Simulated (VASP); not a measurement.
Output of a VASP run:

OUTCAR:
```
 ion  position               nearest neighbor table
   1  0.000  0.000  0.000-   2 2.37   2 2.37   2 2.37   2 2.37
   2  0.250  0.250  0.250-   1 2.37   1 2.37   1 2.37   1 2.37
  LATTYP: Found a body centered tetragonal cell.
 ALAT       =     3.8897917570
 C/A-ratio  =     1.3930003590
 Subroutine PRICEL returns:
 Original cell was already a primitive cell.
 Subroutine GETGRP returns: Found  8 space group operations
The static configuration has the point symmetry D_2d.
The dynamic configuration has the point symmetry D_2d.
 Subroutine INISYM returns: Found  8 space group operations
 Subroutine IBZKPT returns following result:
 Found     59 irreducible k-points:

 Following reciprocal coordinates:
            Coordinates               Weight
  0.000000  0.000000  0.000000      1.000000
  0.125000  0.000000  0.000000      8.000000
  0.250000  0.000000  0.000000      8.000000
  0.375000  0.000000  0.000000      8.000000
  0.500000  0.000000  0.000000      4.000000
  0.125000  0.125000  0.000000      2.000000
  0.250000  0.125000  0.000000      8.000000
  0.375000  0.125000  0.000000      8.000000
  0.500000  0.125000  0.000000      8.000000
 -0.375000  0.125000  0.000000      8.000000
 -0.250000  0.125000  0.000000      8.000000
 -0.125000  0.125000  0.000000      4.000000
  0.250000  0.250000  0.000000      2.000000
  0.375000  0.250000  0.000000      8.000000
  0.500000  0.250000  0.000000      8.000000
 -0.375000  0.250000  0.000000      8.000000
 -0.250000  0.250000  0.000000      4.000000
  0.375000  0.375000  0.000000      2.000000
  0.500000  0.375000  0.000000      8.000000
 -0.375000  0.375000  0.000000      4.000000
  0.500000  0.500000  0.000000      1.000000
  0.125000  0.000000  0.125000      4.000000
  0.250000  0.000000  0.125000     16.000000
  0.375000  0.000000  0.125000     16.000000
  0.500000  0.000000  0.125000     16.000000
 -0.375000  0.000000  0.125000     16.000000
 -0.250000 -0.000000  0.125000     16.000000
 -0.125000  0.000000  0.125000      8.000000
  0.375000  0.250000  0.125000      8.000000
  0.500000  0.250000  0.125000     16.000000
 -0.375000  0.250000  0.125000     16.000000
 -0.250000  0.250000  0.125000     16.000000
 -0.125000  0.250000  0.125000      8.000000
  0.500000  0.375000  0.125000      8.000000
 -0.375000  0.375000  0.125000     16.000000
 -0.250000  0.375000  0.125000      8.000000
 -0.375000  0.500000  0.125000      4.000000
  0.250000  0.000000  0.250000      4.000000
  0.375000  0.000000  0.250000     16.000000
  0.500000  0.000000  0.250000     16.000000
   k-points           NKPTS =     59   k-points in BZ     NKDIM =     59   number of bands    NBANDS=     13
   number of dos      NEDOS =    301   number of ions     NIONS =      2
   total plane-waves  NPLWV =  21952
   dimension x,y,z NGX =    28 NGY =   28 NGZ =   28
   dimension x,y,z NGXF=    56 NGYF=   56 NGZF=   56
   ions per type =               1   1
   PREC   = accura    normal or accurate (medium, high low for compatibility)
   ISTART =      0    job   : 0-new  1-cont  2-samecut
   ICHARG =      2    charge: 1-file 2-atom 10-const
   ISPIN  =      1    spin polarized calculation?
   LNONCOLLINEAR =      F non collinear calculations
   LSORBIT =      F    spin-orbit coupling
   INIWAV =      1    electr: 0-lowe 1-rand  2-diag
   ENCUT  =  480.0 eV  35.28 Ry    5.94 a.u.   6.90  6.90  6.95*2*pi/ulx,y,z
   NELM   =    100;   NELMIN=  2; NELMDL= -5     # of ELM steps
   EDIFF  = 0.1E-06   stopping-criterion for ELM
   LREAL  =      F    real-space projection
   NLSPLINE    = F    spline interpolate recip. space projectors
   LMAXMIX     =    4 max onsite mixed and CHGCAR
   VOSKOWN=      0    Vosko Wilk Nusair interpolation
   EDIFFG = -.1E-01   stopping-criterion for IOM
   NSW    =     30    number of steps for IOM
   NBLOCK =      1;   KBLOCK =     30    inner block; outer block
...
```

**OSZICAR**
```
       N       E                     dE             d eps       ncg     rms          rms(c)
DAV:   1     0.757647917706E+02    0.75765E+02   -0.90189E+03  1550   0.187E+03
DAV:   2    -0.347158612478E+01   -0.79236E+02   -0.76259E+02  1694   0.308E+02
DAV:   3    -0.926692735161E+01   -0.57953E+01   -0.57407E+01  1919   0.723E+01
DAV:   4    -0.938401742476E+01   -0.11709E+00   -0.11694E+00  1894   0.109E+01
DAV:   5    -0.938649361769E+01   -0.24762E-02   -0.24760E-02  1896   0.136E+00    0.420E+00
DAV:   6    -0.914576219817E+01    0.24073E+00   -0.46616E-01  2317   0.126E+01    0.276E+00
DAV:   7    -0.912007708938E+01    0.25685E-01   -0.11329E-01  1935   0.249E+00    0.111E+00
DAV:   8    -0.912018766889E+01   -0.11058E-03   -0.14469E-02  1824   0.180E+00    0.161E-01
DAV:   9    -0.912056156889E+01   -0.37390E-03   -0.15967E-03  2028   0.694E-01    0.905E-02
DAV:  10    -0.912062609943E+01   -0.64531E-04   -0.12975E-04  2229   0.124E-01    0.431E-02
DAV:  11    -0.912069986774E+01   -0.73768E-04   -0.11041E-04  1639   0.109E-01    0.647E-03
DAV:  12    -0.912069914952E+01    0.71822E-06   -0.44477E-06  2075   0.349E-02    0.274E-03
DAV:  13    -0.912069956085E+01   -0.41133E-06   -0.13706E-06  1744   0.115E-02    0.174E-03
DAV:  14    -0.912069950416E+01    0.56690E-07   -0.82879E-08  1332   0.379E-03
   1 F= -.91206995E+01 E0= -.91206995E+01  d E =-.912070E+01
```

**OUTCAR**
```
------------------------ aborting loop because EDIFF is reached ----------------------------------------
  FORCE on cell =-STRESS in cart. coord.  units (eV):
  Direction    XX          YY          ZZ          XY          YZ          ZX
  --------------------------------------------------------------------------------------
  Total        0.2610037      0.2610037      0.5371945      0.0000000      0.0000000      0.0000000
  in kB       10.2013345     10.2013345     20.9962560      0.0000000      0.0000000      0.0000000
  external PRESSURE =      13.7996417 kB  Pullay stress =       0.0000000 kB
  volume of cell :       40.99
      direct lattice vectors                 reciprocal lattice vectors
     0.000000000  2.750498129  2.709240657    -0.181785254  0.181785254  0.184553557
     2.750498129  0.000000000  2.709240657     0.181785254 -0.181785254  0.184553557
     2.750498129  2.750498129  0.000000000     0.181785254  0.181785254 -0.184553557
  FREE ENERGIE OF THE ION-ELECTRON SYSTEM (eV)
  ---------------------------------------------------
  free  energy   TOTEN  =        -9.1206995042 eV

  energy  without entropy=       -9.1206995042  energy(sigma->0) =       -9.12069950

 reached required accuracy - stopping structural energy minimisation
```
(Selected blocks of OUTCAR.)

**POSCAR**
```
GaP
1
    0.0000000000     2.7504981288     2.7092406569
    2.7504981288     0.0000000000     2.7092406569
    2.7504981288     2.7504981288     0.0000000000
Ga P
1 1
Direct
  0.0000000000   0.0000000000   0.0000000000
  0.2500000000   0.2500000000   0.2500000000
```

**Question.** Reconstruct the remaining input files.

**Answer.** One answer among several that fit: the input of the run itself, PBE GGA, plane waves, VASP's PBE PAW potentials (set 64).

File KPOINTS:
```
kpoints
0
Gamma
 8 8 8
0 0 0
```

**INCAR**
```
! general
SYSTEM =GaP
PREC   =Accurate
ENCUT  =480   ! plane-wave cut-off (eV)
LREAL  =F
LASPH  =T   ! aspherical one-centre terms

! electronic loop
EDIFF  =1E-7
NELM   =100
ALGO   =Normal   ! blocked Davidson
LMAXMIX=4

! smearing
ISMEAR =0
SIGMA  =0.05   ! width (eV)

! functional
GGA    =PE   ! PBE

! ions
IBRION =2   ! conjugate gradients
NSW    =30   ! most ionic steps
ISIF   =2
EDIFFG =-0.01   ! ionic stop

! output
LWAVE  =F
LCHARG =F
```

POTCAR, in this order: Ga_d P (PBE.64 set). Program: vasp_std.

The compound is GaP in the zinc blende structure. This cell was strained or had an atom moved on purpose.
